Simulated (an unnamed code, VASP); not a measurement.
# PtC in two plane-wave programs, part 2 of 2

One calculation is typed for both programs; each brings its own data sets. How far apart do they land? The cell is generated by rule, not measured, and may not be a known phase. The cell is taken from a series of runs on this material, whose earlier steps may have relaxed, scaled, displaced or heated it; both programs get it as it stands.

VASP 6.6.1 and the unnamed code.

So far: The starting structure; VASP: zone-centre phonons, PBEsol.

The structure was built from a prototype and need not be the compound's stable phase.

## 3. The unnamed code: zone-centre phonons, PBEsol

Level of this step: the unnamed code beside VASP: Kohn-Sham DFT, plane waves, PBEsol (unnamed code).

The unnamed code runs on its default PAW (the set named soft_2) files.

The same cell, functional, mesh and smearing now go to the unnamed code, which takes its cutoff from its data sets.

Contents of input.yaml:

```yaml
crystal:
  lattice:
    - [3.1153338582, -3.085e-06, 0.0]
    - [-1.5576642574, 2.697959805, 0.0]
    - [0.0, 0.0, 5.186655658]
  atoms:
    - { symbol: Pt, position: [0.0, 0.0, 0.0] }
    - { symbol: Pt, position: [0.0, 0.0, 0.5] }
    - { symbol: C, position: [0.3333333333, 0.6666666667, 0.25] }
    - { symbol: C, position: [0.6666666667, 0.3333333333, 0.75] }
kpoints:
  mp_grid: { grid: [15, 15, 8] }
hamiltonian:
  xc: pbesol
scf:
  occupations: { method: methfessel_paxton, width: 0.15 }
output:
  eigenvalues: true
phonons:
  method: dfpt
  qmesh: [3, 3, 2]
  temperatures: { t_max: 1000, t_step: 50 }
  qpath:
    path:
      - [[0.0, 0.0, 0.0], [0.5, 0.0, 0.0], [0.33333333, 0.33333333, 0.0], [0.0, 0.0, 0.0], [0.0, 0.0, 0.5], [0.5, 0.0, 0.5], [0.33333333, 0.33333333, 0.5], [0.0, 0.0, 0.5]]
      - [[0.5, 0.0, 0.5], [0.5, 0.0, 0.0]]
      - [[0.33333333, 0.33333333, 0.5], [0.33333333, 0.33333333, 0.0]]
    npoints: 10
```

Command:

```
$ dft run input.yaml --threads 4 --pin off --max-ram 7168MiB --backend cpu --events-out ev --progress --plain --runs-dir out
```

Numbers of over 12 decimals in the logs are rounded to 6 here.

The program printed:

```text
Warning: phonons: the dynamical matrix that this run interpolates holds no multipole term above the dipole-dipole one, and a site of this crystal is no centre of inversion, so its interpolated transverse optical and acoustic branches and sound speeds can stay off near Gamma, and the density of states and the thermodynamics with them. What a run solves at a wave vector of phonons.qpoints, Gamma apart, where the deck admits one, is free of this, and under fd what a larger phonons.supercell samples
Engine: dft, x86_64-unknown-linux-gnu
Pseudopotentials: kind: paw
Pseudopotential: Pt, paw, valence charge 18, recommended cutoff 420 eV (normal), Pt.paw
Pseudopotential: C, paw, valence charge 4, recommended cutoff 420 eV (normal), C.paw
Functional definition: PBEsol
  exchange = pbesol_x
  correlation = pbesol_c
Crystal: 4 atoms, lattice volume = 43.594 Å³
Basis set: ecut = 420 eV, 869 PW (Γ), exchange–correlation on 48×48×72 points (8 copies of the dense FFT grid, shifted against one another)
Bands: 27, of which v1, the nominal top of the filled ones, is band 22 counted from 1 (21 counted from 0)
Symmetry: 24 space group operations
k-points: 135 of 1800
Non-local potential: Pt, projectors of the file, l = 0: 3, l = 1: 2, l = 2: 2, l = 3: 1
Non-local potential: C, projectors of the file, l = 0: 2, l = 1: 2, l = 2: 1
PAW form: soft (Blöchl's): semilocal exchange-correlation on the pseudo side does not see the compensation charge
PAW frozen core: Pt, regenerated for the run's functional, and the local potential with it (the file was generated under x = pbe(κ = 0.804, μ = 0.219515), c = pbe(β = 0.066725))
PAW frozen core: C, regenerated for the run's functional, and the local potential with it (the file was generated under x = pbe(κ = 0.804, μ = 0.219515), c = pbe(β = 0.066725))
PAW one-centre angular grid: Pt, 590 points (default); XC on 64 Gauss nodes
PAW one-centre angular grid: C, 110 points (default); XC on 64 Gauss nodes
Initial density: superposition of atomic densities (neutral atoms: chi_scale 0, normalization atom), corrected by the library's trained network
Initial wavefunctions: pseudopotential atomic-orbital guess
Functional: x = pbesol(κ = 0.804, μ = 0.123457), c = pbesol(β = 0.046)
SCF iter   1: F=—  HF=-25256.142920 eV  |F-HF|=—  |Δ(HF+E_count)|=         —  Δρ=8.73e-3  dr2=2.01e-2  ethr=1.77e-3  ⟨swp⟩=5.2  Hψ=14246  notcnv=0
preconditioner: auto → Kerker (q_TF=auto, 2.733 Å⁻¹)  [metal: Δε(μ)=0.005 eV  Ē_g=9.135 eV  σ=0.150 eV  W_gap=0.03  n_scr=22 (ndim 8)  ℏωp=29.8 eV  f_vac=0.000  D(μ)=2.63/eV (n_scr^D=22)]
SCF iter   2: F=—  HF=-25256.140160 eV  |F-HF|=—  |Δ(HF+E_count)|=   2.76e-3  S|Δr|=    0.00e0  Δρ=4.55e-3  dr2=5.79e-3  ethr=4.56e-5  ⟨swp⟩=1.9  Hψ=5582  notcnv=0
SCF iter   3: F=—  HF=-25256.138490 eV  |F-HF|=—  |Δ(HF+E_count)|=   1.67e-3  S|Δr|=    0.00e0  Δρ=7.38e-4  dr2=2.48e-4  ethr=1.32e-5  ⟨swp⟩=2.0  Hψ=5442  notcnv=0
SCF iter   4: F=—  HF=-25256.138444 eV  |F-HF|=—  |Δ(HF+E_count)|=   4.64e-5  S|Δr|=    0.00e0  Δρ=1.80e-4  dr2=1.24e-5  ethr=5.63e-7  ⟨swp⟩=2.0  Hψ=5279  notcnv=0
SCF iter   5: F=—  HF=-25256.138451 eV  |F-HF|=—  |Δ(HF+E_count)|=   7.40e-6  S|Δr|=    0.00e0  Δρ=4.51e-5  dr2=9.41e-7  ethr=2.81e-8  ⟨swp⟩=1.5  Hψ=3948  notcnv=0
SCF iter   6: F=—  HF=-25256.138450 eV  |F-HF|=—  |Δ(HF+E_count)|=   1.18e-6  S|Δr|=    0.00e0  Δρ=8.07e-6  dr2=1.85e-8  ethr=2.14e-9  ⟨swp⟩=2.0  Hψ=5195  notcnv=0
SCF iter   7: F=—  HF=-25256.138450 eV  |F-HF|=—  |Δ(HF+E_count)|=   7.13e-9  S|Δr|=    0.00e0  Δρ=1.41e-6  dr2=7.35e-10  ethr=4.19e-11  ⟨swp⟩=2.1  Hψ=5386  notcnv=0
SCF iter   8: F=—  HF=-25256.138450 eV  |F-HF|=—  |Δ(HF+E_count)|=  1.46e-11  S|Δr|=    0.00e0  Δρ=2.81e-7  dr2=2.71e-11  ethr=1.67e-12  ⟨swp⟩=2.1  Hψ=5584  notcnv=0
SCF iter   9: F=-25256.138450 eV  HF=-25256.138450 eV  |F-HF|=1.46e-11  |Δ(HF+E_count)|=  1.46e-11  S|Δr|=    0.00e0  Δρ=6.80e-8  dr2=1.84e-12  ethr=1.00e-12  ⟨swp⟩=7.3  Hψ=16154  notcnv=0
SCF 1 converged in 9 iterations: F = -25256.138450 eV  dr2 = 1.84e-12
  greatest PAW one-centre occupation: 1.000 electrons in one spin orbital (limit 2), on the Pt atom at site 1 (counted from 0), in its partial waves of l = 0
Initial density: read from a saved state, or passed on in memory by an earlier SCF of this step, an earlier step, the calling program or the single point that the run made first
iter 1 solved again at ethr=4.91e-8 eV; its pass at ethr=3.10e-3 eV (dr2=2.16e-5 eV) is discarded
SCF iter   1: F=—  HF=-25256.138446 eV  |F-HF|=—  |Δ(HF+E_count)|=         —  Δρ=4.85e-7  dr2=8.46e-11  ethr=4.91e-8  ⟨swp⟩=3.7  Hψ=23883  notcnv=0
eigensolver tolerance schedule: the retry pair's looser diagonalisation over-reported the residual by 255273.28 of it (diagonalisation noise at an unbounded share of the residual, at the tolerance the schedule requests for it); recorded, not acted on — ethr = c·dr2/N_el stays at c = 1.0e-1
preconditioner: auto → Kerker (q_TF=auto, 2.733 Å⁻¹)  [metal: Δε(μ)=0.007 eV  Ē_g=9.127 eV  σ=0.150 eV  W_gap=0.04  n_scr=22 (ndim 8)  ℏωp=29.8 eV  f_vac=0.000  D(μ)=2.64/eV (n_scr^D=22)]
SCF iter   2: F=—  HF=-25256.138450 eV  |F-HF|=—  |Δ(HF+E_count)|=   4.49e-6  S|Δr|=    0.00e0  Δρ=2.56e-7  dr2=2.58e-11  ethr=1.00e-12  ⟨swp⟩=3.9  Hψ=9982  notcnv=0
SCF iter   3: F=—  HF=-25256.138450 eV  |F-HF|=—  |Δ(HF+E_count)|=  1.09e-11  S|Δr|=    0.00e0  Δρ=1.69e-7  dr2=1.17e-11  ethr=1.00e-12  ⟨swp⟩=2.7  Hψ=8106  notcnv=0
SCF iter   4: F=-25256.138450 eV  HF=-25256.138450 eV  |F-HF|=1.09e-11  |Δ(HF+E_count)|=  1.09e-11  S|Δr|=    0.00e0  Δρ=8.16e-8  dr2=2.88e-12  ethr=1.00e-12  ⟨swp⟩=2.0  Hψ=7159  notcnv=0
SCF 2 converged in 4 iterations: F = -25256.138450 eV  dr2 = 2.88e-12
phonons: the bands overlap, so this run is a metal and interpolates without the dipole-dipole term. If the crystal is really an insulator or semiconductor, its LO-TO splitting is missing
NSCF: frozen V_eff on 135 k-points
NSCF: frozen V_eff on 901 k-points
DFPT response loops at q = (0, 0, 0) (fractional): preconditioner auto → Kerker (q_TF=auto, 2.733 Å⁻¹) (partly filled bands, converged f_vac=0.000); β = 1.00, the filter's whole step (`scf.mixing.beta` (0.50) is not read by the response loops under this deck's `scf.mixing.preconditioner`; to damp them name `kerker` or `kerker_dos`, under which they read `scf.mixing.beta`, and type it under 1.00, their step now; both keys bind the ground state too); Broyden in place of MSR1
NSCF: frozen V_eff on 1802 k-points
DFPT response loops at q = (0, 0, -0.5) (fractional): mixed as the last ones told, above
NSCF: frozen V_eff on 3600 k-points
DFPT response loops at q = (0, 0.333333, 0) (fractional): mixed as the last ones told, above
NSCF: frozen V_eff on 3600 k-points
DFPT response loops at q = (0, 0.333333, -0.5) (fractional): mixed as the last ones told, above
NSCF: frozen V_eff on 3600 k-points
DFPT response loops at q = (0.333333, 0.333333, 0) (fractional): mixed as the last ones told, above
NSCF: frozen V_eff on 3600 k-points
DFPT response loops at q = (0.333333, 0.333333, -0.5) (fractional): mixed as the last ones told, above
SCF converged after 9 iterations
Stability not checked: this state was not tested for a lower state beside it, because cold or Methfessel-Paxton smearing, or corrected tetrahedra, fill the levels in a way that the test cannot read (fill_not_monotonic; see scf.lower_state_search)
Free energy (F): -25256.138450 eV
Harris-Foulkes:  -25256.138450 eV  (|F-HF|=1.46e-11)
Internal energy: -25256.136137 eV  (E = F + TS)
E sigma→0 (E₀):  -25256.137872 eV
Entropy (-TS):   -0.002313 eV (-0.578 meV/atom)
Fermi energy:    20.019306 eV
--- Per-component energies (eV) ---
  E_band       = -320.720162
  E_kinetic    = 1446.322742
  E_local      = -3521.674131  (includes V_loc(G=0)·N_el)
  E_nonlocal   = 457.373513
  E_hartree    = 1306.259961
  E_xc         = -615.121575
  E_vxc        = -722.323024  (∫ρ·V_xc dr)
  E_paw        = -18821.299145  (= ΣΔE_a)
  E_vpaw       = -592.939610  (= ΣTr[D̂ρ^β])
  E_aug_tail   = 0.000491  (compensation charges beyond the density's cutoff)
  E_ewald      = -5508.614156
  E_core_change = 0.616163  (= ΣΔE_core)
  E_smearing   = -0.002313  (= −TS)
  E_closure    = 0.000000  (closes the sum)
  Σ components = -25256.138450   (vs F -25256.138450, Δ=0.00e0)
--- Band table (eV; the first three rows and the last of 135) ---
  k-point 0: bands = [... 18 lower, 17.9532, 17.9532, 19.6326, 19.7181, 19.7181, 21.1298, 25.1183, 25.1183, ... 1 higher]
  k-point 1: bands = [... 18 lower, 17.6861, 17.6861, 19.4282, 20.1173, 20.1173, 20.7172, 24.9520, 24.9520, ... 1 higher]
  k-point 2: bands = [... 18 lower, 17.2013, 17.2013, 18.9443, 19.8068, 20.9522, 20.9522, 24.4788, 24.4788, ... 1 higher]
  k-point 134: bands = [... 18 lower, 17.4990, 17.4990, 19.7846, 19.7846, 19.8784, 19.8784, 24.8407, 24.8407, ... 1 higher]
--- Phonons (Γ-DFPT): 4 representative perturbations + reference (Σ response iterations 14) ---
  ASR residual: 6.567e-5 → 0.000e0 eV/Å²; symmetrization residual: 9.534e-7 eV/Å²
  ASR residual per site (eV/Å²): 6.57e-5 6.57e-5 1.78e-5 1.78e-5
  Γ frequencies (cm⁻¹): -341.61 -23.74 -23.74 0.00 0.00 0.00 203.15 387.56 387.56 437.86 437.86 504.71
--- Phonons (arbitrary-q DFPT): 6 irreducible q on the 3×3×2 mesh ---
  q = [0.0000, 0.0000, 0.0000] (star 1, of the zone-centre solve; hermiticity 9.56e-8, symmetrization 2.77e-8): -341.61 -23.74 -23.74 -0.00 -0.00 0.00 203.15 387.56 387.56 437.86 437.86 504.71
  q = [0.0000, 0.0000, -0.5000] (star 1, 4 solved perturbations in 1793 linear systems a pass and spin channel, the states on 901 of 1800 k-point pairs; hermiticity 1.87e-7, symmetrization 6.65e-8): -31.60 -31.60 -31.60 -31.60 64.00 64.00 215.85 215.85 418.96 418.96 418.96 418.96
  q = [0.0000, 0.3333, 0.0000] (star 6, 6 solved perturbations in 7410 linear systems a pass and spin channel, the states on 1800 of 1800 k-point pairs; hermiticity 7.50e-8, symmetrization 5.85e-8): -122.78 66.56 73.02 76.52 109.53 138.87 214.58 363.89 367.85 451.36 478.14 526.89
  q = [0.0000, 0.3333, -0.5000] (star 6, 6 solved perturbations in 7410 linear systems a pass and spin channel, the states on 1800 of 1800 k-point pairs; hermiticity 1.37e-7, symmetrization 5.91e-8): 44.06 44.06 53.40 53.40 118.51 118.51 207.66 207.66 434.19 434.19 533.38 533.38
  q = [0.3333, 0.3333, 0.0000] (star 2, 4 solved perturbations in 3478 linear systems a pass and spin channel, the states on 1800 of 1800 k-point pairs; hermiticity 9.24e-8, symmetrization 4.70e-8): -53.83 -53.83 40.37 129.56 129.56 216.19 300.22 300.22 396.34 471.15 471.15 559.52
  q = [0.3333, 0.3333, -0.5000] (star 2, 4 solved perturbations in 3478 linear systems a pass and spin channel, the states on 1800 of 1800 k-point pairs; hermiticity 1.95e-7, symmetrization 4.24e-8): 108.78 108.78 111.06 111.06 111.11 111.11 228.89 228.89 477.23 477.23 544.88 544.88
  sum rule: each row above includes the acoustic sum rule's correction from the zone centre's row sums; it moved no ω² by more than (0.64 cm⁻¹)²
  mesh force constants: q→R imaginary residual 1.15e-16; ASR residual 6.567e-5 → 0.000e0 eV/Å²; symmetrization residual 1.066e-14 eV/Å²
  interpolated dispersion: 93 rows × 12 modes
  density of states and harmonic sums: on the 24×24×12 q-mesh, interpolated from the force constants of a 3×3×2 supercell (no non-analytic term)
  largest difference from the sums on the solved wave vectors: F 1.29e-2 eV, S 2.53e-5 and C_V 1.43e-5 eV/K
  zero-point energy: 0.174913 eV/cell   skipped modes (ω ≤ 0): 583, of them read as no rigid motion or as one in doubt: 580 (1.255e0 modes/cell left out, lowest -341.61 cm⁻¹)   left out of the sums: 1.05e-1 of the cell's modes: C_V's classical limit lies that fraction below 3 k_B per atom; for a crystal, a wire or a layer, F and S can be off by more, and a phonons.interpolated_qmesh denser along its periods is the remedy for the sampling
```

It took 16 min on 4 threads of Intel Xeon 6975P-C (Granite Rapids), shared host.

The column dr2 measures how far the density is from self-consistency, as an energy; F and HF (Harris–Foulkes) agree once it is small.

## 4. Side by side

Known differences besides the potentials themselves: VASP's run holds the zone centre alone; the data sets hold 44 valence electrons in the unnamed code (on its default PAW (the set named soft_2) files) and 28 in VASP; the cutoff is 420 eV in the unnamed code and 600 eV in VASP; the unnamed code makes its cores anew for this functional, VASP keeps those of its PBE data sets. Total energies have different zeros and are not compared.

Compared:

```csv
quantity,unnamed code,VASP,difference
"optical mode 1 (imaginary, printed as negative) (cm⁻¹)",-341.6,-338.4,-3.2
"optical mode 2 to 3 (imaginary, printed as negative) (cm⁻¹)",-23.7,-21.2,-2.6
optical mode 4 (cm⁻¹),203.2,202.6,+0.27 %
optical mode 5 to 6 (cm⁻¹),387.6,390.0,-0.62 %
optical mode 7 to 8 (cm⁻¹),437.9,438.8,-0.22 %
optical mode 9 (cm⁻¹),504.7,506.5,-0.36 %
```

Modes are paired by rising frequency, not by their patterns, so a pair may set unlike modes beside each other; they are those without the splitting of longitudinal modes.

## 5. Summary of results

| Item | Value |
| --- | --- |
| r.m.s. difference of the optical zone-centre modes, each program's sorted by frequency (zone-centre phonons, PBEsol) | 2.1 cm⁻¹ |
| difference in optical mode 5 to 6 (zone-centre phonons, PBEsol) | -0.6 % |

What this shows: The r.m.s. difference of the optical zone-centre modes, each program's sorted by frequency is 2.1 cm⁻¹ (zone-centre phonons, PBEsol). The data sets hold unlike numbers of valence electrons (44 in the unnamed code and 28 in VASP), so part of the differences may come from the potentials. Among the rows given in per cent, the largest difference of the zone-centre phonons, PBEsol pair is in optical mode 5 to 6, -0.6 %. How closely two codes agree says nothing of how well the functional describes the real material.

[Lines on the potential files, build, host, timing and source positions are cut from VASP's logs without a mark.]

[Logs are printed without paths, hosts, clocks, repeated set-up lines and the standing remarks that a program may print on its own settings, such as how far it seeks lower states.]

[Hosts, paths, dates, database ids (printed as entryN), source tags and the programs' standing remarks are cut or masked in the printed files.]

[VASP runs that did not converge can be left out without a line of their own.]
